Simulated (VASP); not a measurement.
Data:

```xyz
4
Lattice="0.0000 2.8139 2.8139 2.8139 0.0000 2.8139 2.8139 2.8139 0.0000" Properties=species:S:1:pos:R:3 pbc="T T T"
Fe     4.2208     4.2208     4.2208
Fe     1.4069     1.4069     1.4069
Fe     2.8139     2.8139     2.8139
Si     0.0000     0.0000     0.0000
```

Level of theory: r2SCAN meta-GGA, VASP's PBE PAW potentials (set 64) (plane waves; VASP). Numerical set-up: 400 eV cut-off, 9×9×9 Γ-centred mesh, first-order Methfessel-Paxton smearing of 0.10 eV, potentials Fe Si.

The run has a spin-polarised start.

Task: Predict the cell moment, energy per atom (σ→0), band gap (on the k-mesh) with the smallest direct gap where there is one.

Result: 
```yaml
band gap (on the k-mesh): none (metal, semimetal or under 0.01 eV)
cell_moment: 6.71 μB
energy per atom (σ→0): -13.170 eV/atom
```

Task: Give the moment on each site (PAW-sphere projection).

Result: 
| site | moment (μB) |
|---|---|
| Fe1 | 2.17 |
| Fe2 | 2.17 |
| Fe3 | 2.62 |
| Si4 | -0.06 |

Total energies compare only between runs with the same potentials, cut-off and functional.

The structure comes from a computed database's Fe3Si entry (Fm-3m); how it stands against other phases isn't given here. The cell was relaxed at this level. The start is the result of an earlier pass.
